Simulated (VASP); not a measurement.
VASP runs on K₂SnHgTe₄ (space group I-42m) share one base input (LDA (Ceperley-Alder, Perdew-Zunger), plane waves, VASP's LDA PAW potentials (set 64)) and change the settings named in each case.

File POSCAR:
```
K2SnHgTe4
1
   -4.3935300000     4.3935300000     3.7358400000
    4.3935300000    -4.3935300000     3.7358400000
    4.3935300000     4.3935300000    -3.7358400000
K Sn Hg Te
2 1 1 4
Direct
  0.5000000000   0.0000000000   0.5000000000
  0.0000000000   0.5000000000   0.5000000000
  0.0000000000   0.0000000000   0.0000000000
  0.5000000000   0.5000000000   0.0000000000
  0.5868100000   0.9375500000   0.0000000000
  0.0624500000   0.0624500000   0.6492600000
  0.9375500000   0.5868100000   0.0000000000
  0.4131900000   0.4131900000   0.3507400000
```

File KPOINTS:
```
kpoints
0
Gamma
  3 3 3
0 0 0
```

**INCAR**
```
! general
SYSTEM   =  K2SnHgTe4
PREC     =  Accurate
ENCUT    =  300
LREAL    =  .False.
LASPH    =  .True.

! electronic loop
EDIFF    =  1E-6
NELM     =  100
ALGO     =  Normal
LMAXMIX  =  6

! smearing
ISMEAR   =  0
SIGMA    =  0.01

! ions
ISIF     =  2

! output
LWAVE    =  .False.
LCHARG   =  .False.
```

POTCAR, in this order: K_sv Sn_d Hg Te (LDA.64 set). Program: vasp_std.

```tsv
change	E(σ→0) (eV/atom)	pressure (GPa)	largest force (eV/Å)
base run	-3.3953	-2.99	0.295
GGA = PS, POTCAR K_sv Sn_d Hg Te (PBE.64 set)	-3.1773	-1.81	0.194
GGA_COMPAT = .FALSE., LNONCOLLINEAR = .TRUE., LSORBIT = .TRUE., MAGMOM = 0.0 0.0 0.0 0.0 0.0 0.0 0.0 0.0 0.0 0.0 0.0 0.0 0.0 0.0 0.0 0.0 0.0 0.0 0.0 0.0 0.0 0.0 0.0 0.0, program vasp_ncl	-3.4969	?	?
KPOINTS 5×5×5 Γ-centred mesh	-3.3981	-3.01	0.278
```

Task: Complete the blanks.

Result: 
- GGA_COMPAT = .FALSE., LNONCOLLINEAR = .TRUE., LSORBIT = .TRUE., MAGMOM = 0.0 0.0 0.0 0.0 0.0 0.0 0.0 0.0 0.0 0.0 0.0 0.0 0.0 0.0 0.0 0.0 0.0 0.0 0.0 0.0 0.0 0.0 0.0 0.0, program vasp_ncl, pressure (GPa): -2.91
- GGA_COMPAT = .FALSE., LNONCOLLINEAR = .TRUE., LSORBIT = .TRUE., MAGMOM = 0.0 0.0 0.0 0.0 0.0 0.0 0.0 0.0 0.0 0.0 0.0 0.0 0.0 0.0 0.0 0.0 0.0 0.0 0.0 0.0 0.0 0.0 0.0 0.0, program vasp_ncl, largest force (eV/Å): 0.272

Energies of different potentials or functionals have different zeros.  Unless said otherwise, spin-orbit coupling is left out, though it shifts the bands of the heavy elements here. At 300 eV the pressure can carry a Pulay error.

Left out are runs that ran out of time, are held back, or changed the cell or the kind of run, fixed moments of cells without a moment, rows past the twelfth, gaps on odd meshes, pressures of charged cells and columns that move by less than the noise.

The structure comes from a computed database's K2SnHgTe4 entry; how it stands against other phases isn't given here. The cell was not relaxed at this level, forces remain on its atoms.
